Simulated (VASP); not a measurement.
Calculation: r2SCAN meta-GGA, VASP's PBE PAW potentials (set 64) (plane waves; VASP).

Gaps are without spin-orbit coupling.

**Question.** Order these relaxed crystals by band gap, smallest first: MgZn2O3, P-3m1 (164); Li2Se, Fm-3m (225); SrNiF6, R-3m (166); CaF2, Fm-3m (225).

**Answer.** SrNiF6, R-3m (166) (1.93 eV), MgZn2O3, P-3m1 (164) (2.58 eV), Li2Se, Fm-3m (225) (3.45 eV), CaF2, Fm-3m (225) (7.97 eV)
